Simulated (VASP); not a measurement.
# Ru18Au in VASP: single point with PBE

Aim: the single point of Ru18Au with PBE.

Program: VASP 6.6.1. These are calculated values, not measurements. Logs are shortened: lines on timing, memory, paths and dates and some standing lists are left out, and cuts for length are marked.

### Step 1. The cell of the first run

The cell holds a slab with vacuum, 19 atoms: a = 5.400 Å, b = 8.100 Å, c = 16.277 Å, α = 90.00°, β = 90.00°, γ = 60.00°.

### Step 2. Single point, PBE

The input, INCAR:

```
SYSTEM = Ru18Au
  PREC = Accurate
  ENCUT = 520
  EDIFF = 1E-7
  ISMEAR = -1
  SIGMA = 0.1
  LREAL = Auto
  LASPH = .TRUE.
  NELM = 100
  ALGO = Normal
  ISIF = 2
  LWAVE = .FALSE.
  LCHARG = .FALSE.
  GGA = PE
  NBANDS = 146
```

The input, KPOINTS:

```
regular mesh
0
G
  2 2 1
  0 0 0
```

The input, POSCAR:

```
Ru18Au
1.0
    5.4000000000      0.0000000000      0.0000000000
    4.0500000000      7.0148060000      0.0000000000
    0.0000000000      0.0000000000     16.2768000000
Ru Au
18 1
Direct
    0.0000000000      0.0000000000      0.0614371375
    0.5000000000      0.0000000000      0.0614371375
   -0.0000033501      0.3333378001      0.0614371375
    0.4999966499      0.3333378001      0.0614371375
    0.0000039916      0.6666613446      0.0614371375
    0.5000039916      0.6666613446      0.0614371375
   -0.1412662062      0.2127500034      0.1833714244
    0.3365365065      0.2050377445      0.1943502408
   -0.1470541067      0.5531585620      0.1975941217
    0.3593303012      0.5458312033      0.1947372948
   -0.1537169575      0.9031040915      0.1861053770
    0.3600716255      0.8810649931      0.1929679052
    0.0555882546     -0.0396732283      0.3192765163
    0.5287385076     -0.0062439360      0.3205974147
   -0.0201594756      0.3323113996      0.3182566598
    0.4876118195      0.3273076975      0.3188341689
    0.0296854634      0.6592341969      0.3263172122
    0.5433787913      0.6561122289      0.3317543989
    0.7281095731      0.8486193346      0.4640469871
```

Potentials or basis: VASP PAW PBE potentials, release 64 (Ru_pv, Au).

Started as:

```bash
$ cat potpaw_PBE.64/Ru_pv/POTCAR potpaw_PBE.64/Au/POTCAR > POTCAR
$ mpirun -np 1 vasp_std > vasp.out
```

OUTCAR:

```text
SYSTEM = Ru18Au
   PREC = Accurate
   ENCUT = 520
   EDIFF = 1E-7
   ISMEAR = -1
   LREAL = Auto
   LASPH = .TRUE.
   NELM = 100
   ISIF = 2
   GGA = PE

 ion  position               nearest neighbor table
   1  0.000  0.000  0.061-  11 2.46   7 2.49   2 2.70   2 2.70   3 2.70   4 2.70   5 2.70   6 2.70
                            12 2.72
   2  0.500  0.000  0.061-   8 2.60  11 2.60  12 2.61   1 2.70   1 2.70   4 2.70   3 2.70   6 2.70
                             5 2.70
   3  1.000  0.333  0.061-   7 2.49   8 2.68   6 2.70   5 2.70   4 2.70   4 2.70   1 2.70   2 2.70
                             9 2.70
   4  0.500  0.333  0.061-   7 2.60  10 2.63   5 2.70   6 2.70   3 2.70   3 2.70   2 2.70   1 2.70
                             8 2.73
   5  0.000  0.667  0.061-  11 2.62   9 2.67   4 2.70   3 2.70   6 2.70   6 2.70   1 2.70   2 2.70
                            10 2.74
   6  0.500  0.667  0.061-  12 2.62  10 2.64   3 2.70   4 2.70   5 2.70   5 2.70   2 2.70   1 2.70
                             9 2.76
   7  0.859  0.213  0.183-   1 2.49   3 2.49  11 2.54   8 2.56   4 2.60  15 2.61  12 2.70  10 2.70
                             9 2.75  16 2.81  13 2.83   8 2.86
   8  0.337  0.205  0.194-  14 2.54   7 2.56  16 2.56  12 2.56   2 2.60  11 2.62  15 2.62   3 2.68
                             9 2.72   4 2.73  10 2.82   7 2.86
   9  0.853  0.553  0.198-  15 2.51  17 2.62  18 2.62  12 2.66   5 2.67  10 2.70   3 2.70  10 2.71
[... 4 lines left out ...]
                            12 2.72   9 2.82  10 2.84  17 2.85
  12  0.360  0.881  0.193-  13 2.51   8 2.56  14 2.61   2 2.61   6 2.62   9 2.66  11 2.69   7 2.70
                            10 2.72  11 2.72   1 2.72  18 2.76
  13  0.056  0.960  0.319-  12 2.51  17 2.51  18 2.56  11 2.59  14 2.70  14 2.72  15 2.83   7 2.83
                            16 3.02  19 3.33
  14  0.529  0.994  0.321-   8 2.54  19 2.59  16 2.60  12 2.61  11 2.65  13 2.70  18 2.70  17 2.71
                            13 2.72  15 2.86
  15  0.980  0.332  0.318-  18 2.51   9 2.51   7 2.61   8 2.62  16 2.68  16 2.72  17 2.80  13 2.83
                            14 2.86
  16  0.488  0.327  0.319-  10 2.54   8 2.56  17 2.59  14 2.60  15 2.68  15 2.72   7 2.81  18 2.83
                            13 3.02
  17  0.030  0.659  0.326-  13 2.51  16 2.59   9 2.62  10 2.64  18 2.64  14 2.71  19 2.74  18 2.76
                            15 2.80  11 2.85
  18  0.543  0.656  0.332-  15 2.51  13 2.56   9 2.62  17 2.64  14 2.70  12 2.76  17 2.76  10 2.77
                            16 2.83  19 3.10
  19  0.728  0.849  0.464-  14 2.59  17 2.74  18 3.10  13 3.33

  LATTYP: Found a simple monoclinic cell.
 ALAT       =     5.4000000000
 B/A-ratio  =     3.0142222222
 C/A-ratio  =     1.3228756972
 COS(beta)  =    -0.1889822305

  Lattice vectors:

 A1 = (   5.4000000000,   0.0000000000,   0.0000000000)
 A2 = (   0.0000000000,   0.0000000000, -16.2768000000)
 A3 = (  -1.3500000000,   7.0148060000,   0.0000000000)

Analysis of symmetry for initial positions (statically):
=====================================================================
 Subroutine PRICEL returns:
 Original cell was already a primitive cell.

 Routine SETGRP: Setting up the symmetry group for a
 simple monoclinic supercell.

 Subroutine GETGRP returns: Found  1 space group operations
 (whereof  1 operations were pure point group operations)
 out of a pool of  4 trial point group operations.

The static configuration has the point symmetry C_1 .

Analysis of symmetry for dynamics (positions and initial velocities):
=====================================================================
 Subroutine PRICEL returns:
 Original cell was already a primitive cell.

 Routine SETGRP: Setting up the symmetry group for a
 simple monoclinic supercell.

 Subroutine GETGRP returns: Found  1 space group operations
 (whereof  1 operations were pure point group operations)
 out of a pool of  4 trial point group operations.

The dynamic configuration has the point symmetry C_1 .

 Subroutine INISYM returns: Found  1 space group operations
 (whereof  1 operations are pure point group operations),
 and found     1 'primitive' translations

----------------------------------------------------------------------------------------

                                     Primitive cell

  volume of cell :     616.5644

  direct lattice vectors                    reciprocal lattice vectors
     5.400000000  0.000000000  0.000000000     0.185185185 -0.106916713  0.000000000
     4.050000000  7.014806000  0.000000000     0.000000000  0.142555617  0.000000000
     0.000000000  0.000000000 16.276800000     0.000000000  0.000000000  0.061437138

  length of vectors
[... 46 lines left out ...]

 KPOINTS: regular mesh

Automatic generation of k-mesh.
 Grid dimensions read from file:
 generate k-points for:    2    2    1

 Generating k-lattice:

  Cartesian coordinates                     Fractional coordinates (reciprocal lattice)
     0.092592593 -0.053458357  0.000000000     0.500000000  0.000000000  0.000000000
     0.000000000  0.071277809  0.000000000     0.000000000  0.500000000  0.000000000
     0.000000000  0.000000000  0.061437138     0.000000000  0.000000000  1.000000000

  Length of vectors
     0.106916716  0.071277809  0.061437138

  Shift w.r.t. Gamma in fractional coordinates (k-lattice)
     0.000000000  0.000000000  0.000000000

 Subroutine IBZKPT returns following result:
 ===========================================

 Found      4 irreducible k-points:

 Following reciprocal coordinates:
            Coordinates               Weight
  0.000000  0.000000  0.000000      1.000000
  0.500000 -0.000000  0.000000      1.000000
  0.000000  0.500000  0.000000      1.000000
  0.500000  0.500000  0.000000      1.000000
   k-points           NKPTS =      4   k-points in BZ     NKDIM =      4   number of bands    NBANDS=    146
   number of dos      NEDOS =    301   number of ions     NIONS =     19
   total plane-waves  NPLWV = 302400
   dimension x,y,z NGX =    40 NGY =   60 NGZ =  126
   dimension x,y,z NGXF=    80 NGYF=  120 NGZF=  252
   ions per type =              18   1
   NGX,Y,Z   is equivalent  to a cutoff of  12.31, 12.31, 12.87 a.u.
   NGXF,Y,Z  is equivalent  to a cutoff of  24.63, 24.63, 25.74 a.u.
 SYSTEM =  Ru18Au
   PREC   = accura    normal or accurate (medium, high low for compatibility)
   ISTART =      0    job   : 0-new  1-cont  2-samecut
   ICHARG =      2    charge: 1-file 2-atom 10-const
   ISPIN  =      1    spin polarized calculation?
   LNONCOLLINEAR =      F non collinear calculations
   LSORBIT =      F    spin-orbit coupling
   LASPH  =      T    aspherical Exc in radial PAW
   ENCUT  =  520.0 eV  38.22 Ry    6.18 a.u.  10.04 15.06 30.26*2*pi/ulx,y,z
   NELM   =    100;   NELMIN=  2; NELMDL= -5     # of ELM steps
   EDIFF  = 0.1E-06   stopping-criterion for ELM
   LREAL  =      T    real-space projection
   EDIFFG = 0.1E-05   stopping-criterion for IOM
   NSW    =      0    number of steps for IOM
   IBRION =     -1    ionic relax: 0-MD 1-quasi-New 2-CG
   NFREE  =      0    steps in history (QN), initial steepest desc. (CG)
   ISIF   =      2    stress and relaxation
   ISYM   =      2    0-nonsym 1-usesym 2-fastsym
   POTIM  = 0.5000    time-step for ionic-motion
   TEBEG  =    0.0;   TEEND  =   0.0 temperature during run
   PSTRESS=    0.0 pullay stress
   NELECT =     263.0000    total number of electrons
   NUPDOWN=      -1.0000    fix difference up-down
   EMIN   =  10.00;   EMAX   =-10.00  energy-range for DOS
   EFERMI =   0.00;   METHOD = LEGACY
   ISMEAR =    -1;   SIGMA  =   0.10  broadening in eV -4-tet -1-fermi 0-gaus
   EFERMI_NEDOS =   21; number of points for ismear=-14 and -15
   IALGO  =     38    algorithm
   IMIX   =      4    mixing-type and parameters
     AMIX     =   0.40;   BMIX     =  1.00
     AMIX_MAG =   1.60;   BMIX_MAG =  1.00
  volume/ion in A,a.u.               =      32.45       218.99
  Fermi-wavevector in a.u.,A,eV,Ry     =   1.232350  2.328803 20.662971  1.518686
  Thomas-Fermi vector in A             =   2.367123
   LORBIT       =      0    0 simple, 1 ext, 2 COOP (PROOUT), +10 PAW based schemes
   GGA     = PE    functional components
   LHFCALC =     F    Hartree Fock is set to
   AEXX    =    0.0000 exact exchange contribution
   IVDW    =     0    specifies the selected vdW correction
   LEPSILON=     F    determine dielectric tensor
   LRPA    =     F    only Hartree local field effects (RPA)
 non-spin polarized calculation
  energy-cutoff  :      520.00
  volume of cell :      616.56
 maximum number of plane-waves:     16644
   NGX = 21   NGY = 31   NGZ = 61

 number of electron     262.9999976 magnetization

 Free energy of the ion-electron system (eV)
  ---------------------------------------------------
  ext. energy  EPLUGINS =         0.00000000
  ---------------------------------------------------
  free energy    TOTEN  =      -156.60903083 eV

  energy without entropy =     -155.91657079  energy(sigma->0) =     -156.26280081

 E-fermi :   2.6758     XC(G=0):  -7.2526

 val. band max:        2.6709897447   @ k =   0.0000   0.0000   0.0000
 cond. band min:       2.7490623665   @ k =   0.5000   0.5000   0.0000
 fundamental gap:      0.0780726219
 Fermi energy:         2.6757890850

 k-point     1 :       0.0000    0.0000    0.0000
  band No.  band energies     occupation
      1     -41.1206      2.00000
      2     -41.0804      2.00000
      3     -41.0290      2.00000
      4     -41.0047      2.00000
      5     -40.8814      2.00000
      6     -40.8516      2.00000
[... 573 lines left out ...]
    142       3.2609      0.00574
    143       3.3271      0.00296
 [bands above 143 left out]

------------------------ aborting loop because EDIFF is reached ----------------------------------------

  FORCE on cell =-STRESS in cart. coord.  units (eV):
  Direction    XX          YY          ZZ          XY          YZ          ZX
  --------------------------------------------------------------------------------------
  -------------------------------------------------------------------------------------
  Total       -8.4729131     -2.8303676     -8.4302466      2.1764447      1.1994409     -2.9566423
  in kB      -22.0173417     -7.3548696    -21.9064705      5.6556140      3.1168148     -7.6830016
  external PRESSURE =     -17.0928939 kB  Pullay stress =       0.0000000 kB

 VOLUME and BASIS-vectors are now :
 -----------------------------------------------------------------------------
  energy-cutoff  :      520.00
  volume of cell :      616.56
      direct lattice vectors                 reciprocal lattice vectors
     5.400000000  0.000000000  0.000000000     0.185185185 -0.106916713  0.000000000
     4.050000000  7.014806000  0.000000000     0.000000000  0.142555617  0.000000000
     0.000000000  0.000000000 16.276800000     0.000000000  0.000000000  0.061437138

 POSITION                                       TOTAL-FORCE (eV/Angst)
 -----------------------------------------------------------------------------------
      0.00000      0.00000      1.00000         0.495071     -0.161556     -0.831990
      2.70000      0.00000      1.00000         0.208420     -0.061002     -0.059340
      6.75000      2.33830      1.00000         0.356515      0.200547      0.093895
      4.05000      2.33830      1.00000         0.052663     -0.072148      0.631382
      2.70000      4.67650      1.00000         0.297944     -0.083653      1.038925
      5.40000      4.67650      1.00000         0.330202     -0.310429      0.712306
[... 11 lines left out ...]
      5.59150      4.60250      5.39990        -0.491710      0.304007     -1.388588
      7.36870      5.95290      7.55320         0.034754     -0.279088     -0.083494
 -----------------------------------------------------------------------------------
    total drift:                                0.006758     -0.002620      0.012991

  FREE ENERGIE OF THE ION-ELECTRON SYSTEM (eV)
  ---------------------------------------------------
  free  energy   TOTEN  =      -156.6090308288 eV

  energy  without entropy=     -155.9165707918  energy(sigma->0) =     -156.26280081
```

It took 24 min on 1 thread of Intel Xeon Platinum 8259CL at 2.50GHz (Skylake/Cascade Lake), shared host; peak memory 0.74 GiB.

Results:

| Property | Result |
| --- | --- |
| Free energy | -156.6090 eV |
| Largest force | 3.023 eV/Å |
| Band gap on the k mesh | zero (an odd number of electrons rules out a gap without spin polarisation) |

Forces on the atoms (eV/Å):
```
Ru   0.495 -0.162 -0.832
Ru   0.208 -0.061 -0.059
Ru   0.357  0.201  0.094
Ru   0.053 -0.072  0.631
Ru   0.298 -0.084  1.039
Ru   0.330 -0.310  0.712
Ru  -1.208  1.057  1.679
Ru   1.175  1.828 -0.831
Ru  -0.296  0.071 -1.032
Ru  -0.342  0.568 -0.156
Ru  -1.014 -2.642  1.065
Ru  -0.326 -0.683 -0.482
Ru  -0.165  2.213  0.431
Ru  -0.412 -0.124 -0.490
Ru   0.720 -1.334  0.446
Ru   0.942 -0.018 -0.007
Ru  -0.357 -0.473 -0.736
Ru  -0.492  0.304 -1.389
Au   0.035 -0.279 -0.083
```

Caveat: the k points lie up to 0.59 Å⁻¹ apart, too coarse for converged energies and pressures of a metal; the atoms stand as in a frame of molecular dynamics; there is no dipole correction, which matters where the two faces differ; spin-orbit coupling is left out, which moves the levels of the heavy elements.

The gap in the log of VASP goes by the Fermi energy; the results here count the filled bands.